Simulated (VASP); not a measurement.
# TlZnIBr2 (P4/mmm) in VASP: notebook, part 2 of 2

VASP 6.6.1.

### 3 Relaxation of cell and atoms, PBE+D3(BJ)

This run uses another cell than the first one, of 23.05 Å³/atom.

Contents of INCAR:

```
ALGO     = Normal         # electronic algorithm
EDIFF    = 1E-6           # SCF threshold, eV
EDIFFG   = -0.01          # ionic threshold
ENCUT    = 600            # plane-wave cutoff, eV
GGA      = PE             # functional
IBRION   = 2              # ionic algorithm
ISIF     = 3              # what is computed and relaxed
ISMEAR   = -1             # smearing method
IVDW     = 12             # dispersion correction
LASPH    = True           # aspherical terms in the spheres
LCHARG   = False          # write CHGCAR
LREAL    = False          # projectors in reciprocal space
LWAVE    = False          # write WAVECAR
NELM     = 100            # most SCF steps
NSW      = 100            # ionic steps
PREC     = Accurate       # precision mode
SIGMA    = 0.02           # smearing width, eV
```

Contents of KPOINTS:

```
k-points
0
Gamma
  4 4 4
```

Contents of POSCAR:

```
TlZnIBr2
1.0
    4.8664952771      0.0000000000      0.0000000000
    0.0000000000      4.8664952771      0.0000000000
    0.0000000000      0.0000000000      4.8664952771
Tl Zn I Br
1 1 1 2
Direct
    0.0000000000      0.0000000000      0.0000000000
    0.5000000000      0.5000000000      0.5000000000
    0.5000000000      0.5000000000      0.0000000000
    0.5000000000      0.0000000000      0.5000000000
    0.0000000000      0.5000000000      0.5000000000
```

Potentials or basis: VASP PAW PBE potentials, release 64 (Tl_d, Zn, I, Br).

Launch:

```console
cat potpaw_PBE.64/Tl_d/POTCAR potpaw_PBE.64/Zn/POTCAR potpaw_PBE.64/I/POTCAR potpaw_PBE.64/Br/POTCAR > POTCAR
mpirun -np 1 vasp_std > vasp.out
```

OUTCAR:

```text
EDIFF = 1E-6
   EDIFFG = -0.01
   ENCUT = 600
   GGA = PE
   IBRION = 2
   ISIF = 3
   ISMEAR = -1
   IVDW = 12
   LASPH = True
   LREAL = False
   NELM = 100
   NSW = 100
   PREC = Accurate
 IVDW          = 12

 ion  position               nearest neighbor table
   1  0.000  0.000  0.000-   3 3.44   4 3.44   5 3.44   4 3.44   5 3.44   3 3.44   5 3.44   5 3.44
                             3 3.44   4 3.44   4 3.44   3 3.44
   2  0.500  0.500  0.500-   3 2.43   4 2.43   5 2.43   3 2.43   4 2.43   5 2.43
   3  0.500  0.500  0.000-   2 2.43   2 2.43   1 3.44   1 3.44   1 3.44   1 3.44
   4  0.500  0.000  0.500-   2 2.43   2 2.43   1 3.44   1 3.44   1 3.44   1 3.44
   5  0.000  0.500  0.500-   2 2.43   2 2.43   1 3.44   1 3.44   1 3.44   1 3.44

  LATTYP: Found a simple cubic cell.
 ALAT       =     4.8664952771

  Lattice vectors:

 A1 = (   4.8664952771,   0.0000000000,   0.0000000000)
 A2 = (   0.0000000000,   4.8664952771,   0.0000000000)
 A3 = (   0.0000000000,   0.0000000000,   4.8664952771)

Analysis of symmetry for initial positions (statically):
=====================================================================
 Subroutine PRICEL returns:
 Original cell was already a primitive cell.

 Routine SETGRP: Setting up the symmetry group for a
 simple cubic supercell.

 Subroutine GETGRP returns: Found 16 space group operations
 (whereof 16 operations were pure point group operations)
 out of a pool of 48 trial point group operations.

The static configuration has the point symmetry D_4h.

Analysis of symmetry for dynamics (positions and initial velocities):
=====================================================================
 Subroutine PRICEL returns:
 Original cell was already a primitive cell.

 Routine SETGRP: Setting up the symmetry group for a
 simple cubic supercell.

 Subroutine GETGRP returns: Found 16 space group operations
 (whereof 16 operations were pure point group operations)
 out of a pool of 48 trial point group operations.

The dynamic configuration has the point symmetry D_4h.

 Subroutine INISYM returns: Found 16 space group operations
 (whereof 16 operations are pure point group operations),
 and found     1 'primitive' translations

----------------------------------------------------------------------------------------

                                     Primitive cell

  volume of cell :     115.2521

  direct lattice vectors                    reciprocal lattice vectors
     4.866495277  0.000000000  0.000000000     0.205486689  0.000000000  0.000000000
     0.000000000  4.866495277  0.000000000     0.000000000  0.205486689  0.000000000
     0.000000000  0.000000000  4.866495277     0.000000000  0.000000000  0.205486689

  length of vectors
     4.866495277  4.866495277  4.866495277     0.205486689  0.205486689  0.205486689

  position of ions in fractional coordinates (direct lattice)
     0.000000000  0.000000000  0.000000000
     0.500000000  0.500000000  0.500000000
     0.500000000  0.500000000  0.000000000
     0.500000000  0.000000000  0.500000000
     0.000000000  0.500000000  0.500000000

  ion indices of the primitive-cell ions
   primitive index   ion index
                 1           1
                 2           2
                 3           3
                 4           4
                 5           5

----------------------------------------------------------------------------------------

 KPOINTS: k-points

Automatic generation of k-mesh.
 Grid dimensions read from file:
 generate k-points for:    4    4    4

 Generating k-lattice:

  Cartesian coordinates                     Fractional coordinates (reciprocal lattice)
     0.051371672  0.000000000  0.000000000     0.250000000  0.000000000  0.000000000
     0.000000000  0.051371672  0.000000000     0.000000000  0.250000000  0.000000000
     0.000000000  0.000000000  0.051371672     0.000000000  0.000000000  0.250000000

  Length of vectors
     0.051371672  0.051371672  0.051371672

  Shift w.r.t. Gamma in fractional coordinates (k-lattice)
     0.000000000  0.000000000  0.000000000

 Subroutine IBZKPT returns following result:
 ===========================================

 Found     18 irreducible k-points:

 Following reciprocal coordinates:
            Coordinates               Weight
  0.000000  0.000000  0.000000      1.000000
  0.250000  0.000000  0.000000      4.000000
  0.000000  0.000000  0.250000      2.000000
  0.500000  0.000000  0.000000      2.000000
  0.000000  0.000000  0.500000      1.000000
  0.250000  0.250000  0.000000      4.000000
[... 10 lines left out ...]
  0.250000  0.500000  0.500000      4.000000
  0.500000  0.500000  0.500000      1.000000
   k-points           NKPTS =     18   k-points in BZ     NKDIM =     18   number of bands    NBANDS=     27
   number of dos      NEDOS =    301   number of ions     NIONS =      5
   total plane-waves  NPLWV =  64000
   dimension x,y,z NGX =    40 NGY =   40 NGZ =   40
   dimension x,y,z NGXF=    80 NGYF=   80 NGZF=   80
   ions per type =               1   1   1   2
   NGX,Y,Z   is equivalent  to a cutoff of  13.66, 13.66, 13.66 a.u.
   NGXF,Y,Z  is equivalent  to a cutoff of  27.33, 27.33, 27.33 a.u.
 SYSTEM =  unknown system
   PREC   = accura    normal or accurate (medium, high low for compatibility)
   ISTART =      0    job   : 0-new  1-cont  2-samecut
   ICHARG =      2    charge: 1-file 2-atom 10-const
   ISPIN  =      1    spin polarized calculation?
   LNONCOLLINEAR =      F non collinear calculations
   LSORBIT =      F    spin-orbit coupling
   LASPH  =      T    aspherical Exc in radial PAW
   ENCUT  =  600.0 eV  44.10 Ry    6.64 a.u.   9.72  9.72  9.72*2*pi/ulx,y,z
   NELM   =    100;   NELMIN=  2; NELMDL= -5     # of ELM steps
   EDIFF  = 0.1E-05   stopping-criterion for ELM
   LREAL  =      F    real-space projection
   EDIFFG = -.1E-01   stopping-criterion for IOM
   NSW    =    100    number of steps for IOM
   IBRION =      2    ionic relax: 0-MD 1-quasi-New 2-CG
   NFREE  =      1    steps in history (QN), initial steepest desc. (CG)
   ISIF   =      3    stress and relaxation
   ISYM   =      2    0-nonsym 1-usesym 2-fastsym
   POTIM  = 0.5000    time-step for ionic-motion
   TEBEG  =    0.0;   TEEND  =   0.0 temperature during run
   PSTRESS=    0.0 pullay stress
   NELECT =      46.0000    total number of electrons
   NUPDOWN=      -1.0000    fix difference up-down
   EMIN   =  10.00;   EMAX   =-10.00  energy-range for DOS
   EFERMI =   0.00;   METHOD = LEGACY
   ISMEAR =    -1;   SIGMA  =   0.02  broadening in eV -4-tet -1-fermi 0-gaus
   EFERMI_NEDOS =   21; number of points for ismear=-14 and -15
   IALGO  =     38    algorithm
   IMIX   =      4    mixing-type and parameters
     AMIX     =   0.40;   BMIX     =  1.00
     AMIX_MAG =   1.60;   BMIX_MAG =  1.00
  volume/ion in A,a.u.               =      23.05       155.55
  Fermi-wavevector in a.u.,A,eV,Ry     =   1.205344  2.277771 19.767292  1.452855
  Thomas-Fermi vector in A             =   2.341043
   LORBIT       =      0    0 simple, 1 ext, 2 COOP (PROOUT), +10 PAW based schemes
   GGA     = PE    functional components
   LHFCALC =     F    Hartree Fock is set to
   AEXX    =    0.0000 exact exchange contribution
   IVDW    =    12    specifies the selected vdW correction
   LEPSILON=     F    determine dielectric tensor
   LRPA    =     F    only Hartree local field effects (RPA)
 conjugate gradient relaxation of ions
 non-spin polarized calculation
  energy-cutoff  :      600.00
  volume of cell :      115.25
 maximum number of plane-waves:      3887
 NGX is ok and might be reduce to    40
   NGX = 19   NGY = 19   NGZ = 19

--------------------------------------- Ionic step        1  -------------------------------------------

 number of electron      45.9999994 magnetization

 Free energy of the ion-electron system (eV)
  ---------------------------------------------------
  ext. energy  EPLUGINS =         0.00000000
  ---------------------------------------------------
  free energy    TOTEN  =        -9.39810274 eV

  energy without entropy =       -9.39753548  energy(sigma->0) =       -9.39781911

 E-fermi :   5.2128     XC(G=0): -10.1487

 val. band max:        5.1807659122   @ k =   0.5000   0.5000   0.5000
 cond. band min:       5.2448154909   @ k =   0.0000   0.0000   0.0000
 fundamental gap:      0.0640495787
 Fermi energy:         5.2128111031

 k-point     1 :       0.0000    0.0000    0.0000
  band No.  band energies     occupation
      1     -10.8150      2.00000
      2      -9.4793      2.00000
      3      -7.8056      2.00000
      4      -5.4005      2.00000
      5      -5.3823      2.00000
      6      -5.3823      2.00000
[... 651 lines left out ...]
  FREE ENERGIE OF THE ION-ELECTRON SYSTEM (eV)
  ---------------------------------------------------
  free  energy   TOTEN  =       -12.8846617556 eV

  energy  without entropy=      -12.8836023882  energy(sigma->0) =      -12.88413207

[... ionic steps 4 to 9 ...]

--------------------------------------- Ionic step       10  -------------------------------------------

 number of electron      45.9999972 magnetization

------------------------ aborting loop because EDIFF is reached ----------------------------------------
[... 81 lines left out ...]
--------------------------------------- Ionic step       12  -------------------------------------------

 number of electron      45.9999974 magnetization

 Free energy of the ion-electron system (eV)
  ---------------------------------------------------
  ext. energy  EPLUGINS =         0.00000000
  ---------------------------------------------------
  free energy    TOTEN  =       -11.40500040 eV

  energy without entropy =      -11.40411046  energy(sigma->0) =      -11.40455543

 E-fermi :   1.9347     XC(G=0):  -8.8098

 val. band max:        1.9344789205   @ k =   0.0000   0.5000   0.5000
 cond. band min:       3.3597644862   @ k =   0.2500   0.0000   0.0000
 fundamental gap:      1.4252855657
 Fermi energy:         1.9346656010

 k-point     1 :       0.0000    0.0000    0.0000
  band No.  band energies     occupation
      1     -12.2461      2.00000
      2     -11.5577      2.00000
      3      -9.6635      2.00000
      4      -8.1766      2.00000
      5      -8.1738      2.00000
      6      -8.1738      2.00000
[... 565 lines left out ...]
  FREE ENERGIE OF THE ION-ELECTRON SYSTEM (eV)
  ---------------------------------------------------
  free  energy   TOTEN  =       -12.8998804283 eV

  energy  without entropy=      -12.8989904910  energy(sigma->0) =      -12.89943546

 reached required accuracy - stopping structural energy minimisation
```

It took 3.8 min on 1 thread of Intel Xeon 6975P-C (Granite Rapids), shared host; peak memory 0.32 GiB.

Results:

| Quantity | Value |
| --- | --- |
| Free energy | -12.8999 eV |
| Relaxed volume | 30.47 Å³/atom |
| Relaxed cell | a = 5.201 Å, b = 5.201 Å, c = 5.632 Å, α = 90.00°, β = 90.00°, γ = 90.00° |
| Space group after relaxing (to 0.1 Å) | P4/mmm (No. 123) |
| Energy gained by relaxing | 327.0 meV/atom |
| Ionic steps | 12 |
| Pressure after relaxing | 0.0 GPa |
| Band gap on the k mesh | zero (bands 23 and 24 overlap by 0.18 eV) |
| Dispersion energy per atom | -0.299 eV |

The path:
```tsv
step	energy change (eV)	largest force (eV/Å)	pressure (GPa)	volume (Å³)
1	0.0000	0.0000	16.72	115.25
2	-1.6138	0.0000	-0.28	160.04
3	-1.6199	0.0000	-0.37	156.73
4	-1.6216	0.0000	-0.33	155.72
5	-1.6226	0.0000	0.14	151.52
6	-1.6238	0.0000	-0.19	153.74
7	-1.6239	0.0000	-0.08	152.90
8	-1.6296	0.0000	-0.04	152.46
9	-1.6339	0.0000	0.28	151.13
10	-1.6347	0.0000	0.14	151.54
11	-1.6348	0.0000	0.15	151.50
12	-1.6351	0.0000	-0.03	152.34
```

Final structure:
```cif
data_structure
_symmetry_space_group_name_H-M 'P 1'
_symmetry_Int_Tables_number 1
_cell_length_a 5.2009
_cell_length_b 5.2009
_cell_length_c 5.6317
_cell_angle_alpha 90.000
_cell_angle_beta 90.000
_cell_angle_gamma 90.000
_cell_volume 152.34
loop_
_atom_site_label
_atom_site_type_symbol
_atom_site_fract_x
_atom_site_fract_y
_atom_site_fract_z
_atom_site_occupancy
Tl1 Tl 0.00000 0.00000 0.00000 1
Zn1 Zn 0.50000 0.50000 0.50000 1
I1 I 0.50000 0.50000 0.00000 1
Br1 Br 0.50000 0.00000 0.50000 1
Br2 Br 0.00000 0.50000 0.50000 1
```

Caveat: the volume moved by over 15 % at a fixed basis, so the end points are rough; spin-orbit coupling is left out, which moves the levels of the heavy elements.

The gap in the log of VASP goes by the Fermi energy; the results here count the filled bands.